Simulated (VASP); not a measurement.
# ZnGeAs2 (P3m1) in VASP: a series of runs, part 2 of 2

VASP 6.6.1.

## (3) Single point, PBE

Input file INCAR:

```
PREC = Accurate ; ENCUT = 500
EDIFF = 1E-6 ; ISMEAR = -1
SIGMA = 0.02 ; LREAL = F
LASPH = T ; NELM = 120
ALGO = Normal ; ISIF = 2
LWAVE = F ; LCHARG = F
GGA = PE ; NBANDS = 26
GGA_COMPAT = F
```

Input file KPOINTS:

```
regular mesh
0
Gamma
  6 6 4
```

Input file POSCAR:

```
ZnGeAs2
1.0
    4.0061657785      0.0000000000      0.0000000000
   -2.0030828892      3.4694413359      0.0000000000
    0.0000000000      0.0000000000      6.5708322674
Zn Ge As
1 1 2
Direct
    0.3333333333      0.6666666667     -0.0236833992
    0.6666666667      0.3333333333      0.5223105324
    0.3333333333      0.6666666667      0.3652289779
    0.6666666667      0.3333333333      0.8861438889
```

Potentials or basis: VASP PAW PBE potentials, release 64 (Zn, Ge_d, As).

The run is started by

```
> cat potpaw_PBE.64/Zn/POTCAR potpaw_PBE.64/Ge_d/POTCAR potpaw_PBE.64/As/POTCAR > POTCAR
> mpirun -np 1 vasp_std > vasp.out
```

OUTCAR:

```text
PREC = Accurate
   ENCUT = 500
   EDIFF = 1E-6
   ISMEAR = -1
   LREAL = F
   LASPH = T
   NELM = 120
   ISIF = 2
   GGA = PE

 ion  position               nearest neighbor table
   1  0.333  0.667  0.976-   4 2.39   4 2.39   4 2.39   3 2.56
   2  0.667  0.333  0.522-   4 2.39   3 2.53   3 2.53   3 2.53
   3  0.333  0.667  0.365-   2 2.53   2 2.53   2 2.53   1 2.56
   4  0.667  0.333  0.886-   1 2.39   1 2.39   1 2.39   2 2.39

  LATTYP: Found a hexagonal cell.
 ALAT       =     4.0061657785
 C/A-ratio  =     1.6401798205

  Lattice vectors:

 A1 = (   4.0061657785,   0.0000000000,   0.0000000000)
 A2 = (  -2.0030828892,   3.4694413359,   0.0000000000)
 A3 = (   0.0000000000,   0.0000000000,   6.5708322674)

Analysis of symmetry for initial positions (statically):
=====================================================================
 Subroutine PRICEL returns:
 Original cell was already a primitive cell.

[... 168 lines left out ...]
  free energy    TOTEN  =       -15.29138368 eV

  energy without entropy =      -15.28915215  energy(sigma->0) =      -15.29026791

 E-fermi :   3.6102     XC(G=0):  -9.5028

 val. band max:        3.6019707924   @ k =   0.1667   0.0000   0.0000
 cond. band min:       3.7681634183   @ k =   0.5000   0.0000   0.2500
 fundamental gap:      0.1661926259
 Fermi energy:         3.6101716243

 k-point     1 :       0.0000    0.0000    0.0000
  band No.  band energies     occupation
      1     -21.6551      2.00000
      2     -21.6551      2.00000
      3     -21.6269      2.00000
      4     -21.6128      2.00000
      5     -21.6128      2.00000
      6      -9.7899      2.00000
[... 685 lines left out ...]
     25      10.7716      0.00000
     26      10.9703      0.00000

------------------------ aborting loop because EDIFF is reached ----------------------------------------

  FORCE on cell =-STRESS in cart. coord.  units (eV):
  Direction    XX          YY          ZZ          XY          YZ          ZX
  --------------------------------------------------------------------------------------
  -------------------------------------------------------------------------------------
  Total        1.4790129      1.4790129      1.6044257      0.0000000      0.0000000      0.0000000
  in kB       25.9461959     25.9461959     28.1463017      0.0000000      0.0000000      0.0000000
  external PRESSURE =      26.6795645 kB  Pullay stress =       0.0000000 kB

 VOLUME and BASIS-vectors are now :
 -----------------------------------------------------------------------------
  energy-cutoff  :      500.00
  volume of cell :       91.33
      direct lattice vectors                 reciprocal lattice vectors
     4.006165778  0.000000000  0.000000000     0.249615232  0.144115421  0.000000000
    -2.003082889  3.469441336  0.000000000     0.000000000  0.288230843  0.000000000
     0.000000000  0.000000000  6.570832267     0.000000000  0.000000000  0.152187723

 POSITION                                       TOTAL-FORCE (eV/Angst)
 -----------------------------------------------------------------------------------
     -0.00000      2.31296      6.41521        -0.000000     -0.000000      0.077858
      2.00308      1.15648      3.43201         0.000000      0.000000     -0.143955
     -0.00000      2.31296      2.39986         0.000000     -0.000000     -0.119403
      2.00308      1.15648      5.82270        -0.000000     -0.000000      0.185500
 -----------------------------------------------------------------------------------
    total drift:                               -0.000000      0.000000     -0.001593

  FREE ENERGIE OF THE ION-ELECTRON SYSTEM (eV)
  ---------------------------------------------------
  free  energy   TOTEN  =       -15.2913836784 eV

  energy  without entropy=      -15.2891521451  energy(sigma->0) =      -15.29026791
```

Run time: 42 s. Hardware: 1 thread of AMD EPYC 7R13 (Zen 3), shared host; peak memory 0.19 GiB.

Results:

```yaml
Free_energy: -15.2914 eV
Pressure: 2.7 GPa
Largest_force: 0.185 eV/Å
Band_gap_on_the_k_mesh: zero (bands 18 and 19 overlap by 0.39 eV)
```

Forces on the atoms (eV/Å):
```
Zn   0.000  0.000  0.078
Ge   0.000  0.000 -0.144
As   0.000  0.000 -0.119
As   0.000  0.000  0.185
```

Caveat: semilocal functionals underestimate gaps, and a narrow one can read as zero.

## (4) Single point, PBE

Input file INCAR:

```
SYSTEM = ZnGeAs2
PREC = Accurate
ENCUT = 500
EDIFF = 1E-6
ISMEAR = -5
SIGMA = 0.1
LREAL = .False.
LASPH = .True.
NELM = 120
ALGO = Normal
ISIF = 2
LWAVE = .False.
LCHARG = .False.
GGA = PE
NBANDS = 26
GGA_COMPAT = .False.
```

Input file KPOINTS:

```
Automatic mesh
0
Gamma
  6 6 4
  0 0 0
```

POSCAR is that of step 3.

The run is started by

```
> cat potpaw_PBE.64/Zn/POTCAR potpaw_PBE.64/Ge_d/POTCAR potpaw_PBE.64/As/POTCAR > POTCAR
> mpirun -np 1 vasp_std > vasp.out
```

Wall time 55 s (1 thread of Intel Xeon 8481C, shared host); peak memory 0.23 GiB.

Results (log left out):

```yaml
Free_energy: -15.3014 eV
Pressure: 2.6 GPa
Largest_force: 0.171 eV/Å
Band_gap_on_the_k_mesh: zero (bands 18 and 19 overlap by 0.48 eV)
```

Forces on the atoms (eV/Å):
```
Zn   0.000  0.000 -0.001
Ge   0.000  0.000 -0.029
As   0.000  0.000 -0.141
As   0.000  0.000  0.171
```

Stress tensor (GPa, compression positive):
```
2.71 0.00 0.00
0.00 2.71 0.00
0.00 0.00 2.52
```

Levels at points of the mesh, in eV from the Fermi level:
```tsv
k point	band 15	band 16	band 17	band 18	band 19	band 20	band 21	band 22
(0.00, 0.00, 0.00)	-2.14	-1.48	-0.60	0.25	0.25	1.67	2.18	2.18
(0.50, 0.00, 0.00)	-4.70	-3.55	-2.89	-1.07	0.10	2.80	3.20	3.49
(0.00, 0.00, 0.50)	-2.00	-2.00	-0.36	-0.12	-0.12	2.40	2.47	2.47
(0.50, 0.00, 0.50)	-3.35	-3.17	-2.17	-1.55	0.04	1.02	2.86	3.16
```

Caveat: semilocal functionals underestimate gaps, and a narrow one can read as zero; tetrahedron occupations give inexact forces and stress in metals.

## (5) Single point, PBE+D4

Input file INCAR:

```
ALGO = Normal ; EDIFF = 1E-6
ENCUT = 500 ; GGA = PE
GGA_COMPAT = False ; ISIF = 2
ISMEAR = -1 ; IVDW = 13
LASPH = True ; LCHARG = False
LREAL = False ; LWAVE = False
NBANDS = 26 ; NELM = 120
PREC = Accurate ; SIGMA = 0.02
```

Input file KPOINTS:

```
k-points
0
Gamma
  6 6 4
```

POSCAR is that of step 4.

The run is started by

```
> cat potpaw_PBE.64/Zn/POTCAR potpaw_PBE.64/Ge_d/POTCAR potpaw_PBE.64/As/POTCAR > POTCAR
> mpirun -np 1 vasp_std > vasp.out
```

It took 32 s on 1 thread of Intel Xeon 8481C, shared host; peak memory 0.23 GiB.

It converged, with:

```yaml
Free_energy: -16.6684 eV
Pressure: 0.2 GPa
Largest_force: 0.178 eV/Å
Band_gap_on_the_k_mesh: zero (bands 18 and 19 overlap by 0.39 eV)
Dispersion_energy_per_atom: -0.344 eV
```

Forces in eV/Å, atoms in the order of the input:
```
Zn   0.000  0.000  0.085
Ge   0.000  0.000 -0.137
As   0.000  0.000 -0.126
As   0.000  0.000  0.178
```

Stress tensor (GPa, compression positive):
```
0.09 0.00 0.00
0.00 0.09 0.00
0.00 0.00 0.36
```

Levels at points of the mesh, in eV from the Fermi level:
| k point | band 15 | band 16 | band 17 | band 18 | band 19 | band 20 | band 21 | band 22 |
| --- | --- | --- | --- | --- | --- | --- | --- | --- |
| (0.00, 0.00, 0.00) | -1.93 | -1.28 | -0.42 | 0.36 | 0.36 | 1.80 | 2.38 | 2.38 |
| (0.50, 0.00, 0.00) | -4.52 | -3.34 | -2.72 | -0.96 | 0.31 | 2.93 | 3.35 | 3.68 |
| (0.00, 0.00, 0.50) | -1.79 | -1.79 | -0.14 | -0.02 | -0.02 | 2.52 | 2.67 | 2.67 |
| (0.50, 0.00, 0.50) | -3.13 | -3.01 | -2.01 | -1.45 | 0.24 | 1.19 | 3.03 | 3.27 |

Caveat: semilocal functionals underestimate gaps, and a narrow one can read as zero.

## (6) Overview

| level | smearing | gap on the mesh (eV) | pressure (GPa) | largest force (eV/Å) |
| --- | --- | --- | --- | --- |
| PBE | fermi-dirac 0.02 eV | none | 2.7 | 0.19 |
| PBE | tetrahedron | none | 2.6 | 0.17 |
| PBE+D4 | fermi-dirac 0.02 eV | none | 0.2 | 0.18 |

Alike in all rows: task single point; potentials or basis VASP PAW PBE potentials, release 64 (Zn, Ge_d, As); no spin polarisation; cell as given; k mesh 6 × 6 × 4; cutoff (eV) 500.

The pressure there spans 0.2 GPa (PBE+D4) to 2.7 GPa (PBE); a positive pressure means that this level wants a larger cell, a negative one a smaller.

Caveats: semilocal functionals underestimate gaps, and a narrow one can read as zero; tetrahedron occupations give inexact forces and stress in metals (at least some runs).

Absolute energies hang on the potentials; compare differences alone.

The gap in the log of VASP goes by the Fermi energy; the results here count the filled bands.